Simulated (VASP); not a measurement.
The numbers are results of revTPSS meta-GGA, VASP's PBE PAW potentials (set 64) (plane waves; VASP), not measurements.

VASP input:

POSCAR:
```
Ag atom
1
   12.0000000000     0.0000000000     0.0000000000
    0.0000000000    12.5000000000     0.0000000000
    0.0000000000     0.0000000000    13.0000000000
Ag
1
Direct
  0.0000000000   0.0000000000   0.0000000000
```

File KPOINTS:
```
Automatic mesh
0
Gamma
1 1 1
0 0 0
```

**INCAR**
```
! general
SYSTEM =Ag atom
PREC   =Normal
ENCUT  =520
LREAL  =.False.
LASPH  =.True.
ISYM   =0

! electronic loop
EDIFF  =1E-6
NELM   =200
ALGO   =All
LMAXMIX=4
LMIXTAU=.True.

! smearing
ISMEAR =0
SIGMA  =0.01

! functional
METAGGA=RTPSS

! spin
ISPIN  =2
MAGMOM =1
NUPDOWN=1

! output
LWAVE  =.False.
LCHARG =.False.
LORBIT =10
```

POTCAR, in this order: Ag (PBE.64 set). Program: vasp_gam. Read from the step before: WAVECAR.

Output of the run:

**OSZICAR**
```
       N       E                     dE             d eps       ncg     rms           ort
SDA:   1     0.159618806634E+02    0.15962E+02    0.00000E+00    10   0.156E-01   0.000E+00
CGA:   2     0.159560054629E+02   -0.58752E-02   -0.59008E-02    10   0.869E-02  -0.143E-03
CGA:   3     0.159541973332E+02   -0.18081E-02   -0.18089E-02    10   0.129E-02   0.106E-03
CGA:   4     0.159535710974E+02   -0.62624E-03   -0.61810E-03    10   0.449E-03   0.321E-04
CGA:   5     0.159533615789E+02   -0.20952E-03   -0.20881E-03    10   0.230E-03   0.348E-05
CGA:   6     0.159533069900E+02   -0.54589E-04   -0.55131E-04    10   0.552E-04   0.212E-04
CGA:   7     0.159532863312E+02   -0.20659E-04   -0.20406E-04    10   0.772E-05   0.328E-05
CGA:   8     0.159532835081E+02   -0.28231E-05   -0.29709E-05    10   0.365E-05  -0.157E-05
SDA:   9     0.159532832923E+02   -0.21577E-06   -0.37957E-06    10   0.103E-05   0.111E-05
   1 F= 0.15953283E+02 E0= 0.15953283E+02  d E =-.560221E-16  mag=     1.0000
```

### OUTCAR
```
------------------------ aborting loop because EDIFF is reached ----------------------------------------
  FORCE on cell =-STRESS in cart. coord.  units (eV):
  Direction    XX          YY          ZZ          XY          YZ          ZX
  --------------------------------------------------------------------------------------
  Total       -0.0043571     -0.0006817     -0.0025904      0.0000000      0.0000002      0.0000002
  in kB       -0.0035799     -0.0005601     -0.0021283      0.0000000      0.0000002      0.0000002
  external PRESSURE =      -0.0020894 kB  Pullay stress =       0.0000000 kB
  volume of cell :     1950.00
      direct lattice vectors                 reciprocal lattice vectors
    12.000000000  0.000000000  0.000000000     0.083333333  0.000000000  0.000000000
     0.000000000 12.500000000  0.000000000     0.000000000  0.080000000  0.000000000
     0.000000000  0.000000000 13.000000000     0.000000000  0.000000000  0.076923077
 POSITION                                       TOTAL-FORCE (eV/Angst)
 -----------------------------------------------------------------------------------
      0.00000      0.00000      0.00000        -0.000000     -0.000000     -0.000000
 -----------------------------------------------------------------------------------
    total drift:                               -0.000000     -0.000000     -0.000000
  FREE ENERGIE OF THE ION-ELECTRON SYSTEM (eV)
  ---------------------------------------------------
  free  energy   TOTEN  =        15.9532832923 eV

  energy  without entropy=       15.9532832923  energy(sigma->0) =       15.95328329

 total charge

# of ion       s       p       d       tot
------------------------------------------
    1        0.396   0.000   9.325   9.721

 magnetization (x)

# of ion       s       p       d       tot
------------------------------------------
    1        0.396   0.000  -0.029   0.367
```
(Selected blocks of OUTCAR.)

The atom is in silver's ground configuration, with a filled 4d shell and one unpaired 5s electron.

The cell is a free atom in a box.
